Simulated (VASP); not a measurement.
These are vdW-DF-cx, VASP's PBE PAW potentials (set 64) (plane waves; VASP 6.6.1) values and carry that method's errors.

A VASP calculation is set up with these files.

File POSCAR:
```
Sr
1
   -0.0000000000     2.9629335122     2.9629335122
    2.9629335122     0.0000000000     2.9629335122
    2.9629335122     2.9629335122     0.0000000000
Sr
1
Direct
  0.0000000000   0.0000000000   0.0000000000
```

**KPOINTS**
```
kpoints
0
G
 7 7 7
```

INCAR:
```
SYSTEM = Sr
PREC = Accurate
ENCUT = 520
EDIFF = 1E-6
NELM = 100
ALGO = Normal
LREAL = .FALSE.
LASPH = .TRUE.
ISMEAR = 0
SIGMA = 0.05
GGA = CX
LUSE_VDW = .TRUE.
AGGAC = 0.0
LMAXMIX = 4
LWAVE = .FALSE.
LCHARG = .FALSE.
IBRION = 2
ISIF = 3
NSW = 60
EDIFFG = -0.01
```

POTCAR, in this order: Sr_sv (PBE.64 set). Program: vasp_std.

Task: Predict the energy per atom (σ→0), volume per atom.

Result: 
```json
{
 "energy per atom (σ→0)": "0.551 eV/atom",
 "volume_per_atom": "51.86 Å³/atom"
}
```

File OSZICAR:
```
...
       N       E                     dE             d eps       ncg     rms          rms(c)
DAV:   1     0.549468193927E+00   -0.68034E-03   -0.16158E-02   457   0.105E+00    0.221E-01
DAV:   2     0.549999545790E+00    0.53135E-03   -0.11910E-03   395   0.332E-01    0.736E-02
DAV:   3     0.550153953774E+00    0.15441E-03   -0.85040E-04   536   0.181E-01    0.742E-02
DAV:   4     0.550126469401E+00   -0.27484E-04   -0.13664E-05   452   0.343E-02    0.364E-02
DAV:   5     0.550110166218E+00   -0.16303E-04   -0.80678E-05   518   0.539E-02    0.108E-02
DAV:   6     0.550110312386E+00    0.14617E-06   -0.49979E-07   233   0.529E-03
   2 F= 0.55011031E+00 E0= 0.55114042E+00  d E =-.385668E-04
```

The compound is Sr in the fcc structure. This run relaxes it. Symmetry was kept, so distortions that lower it aren't found. The start is the result of an earlier pass.
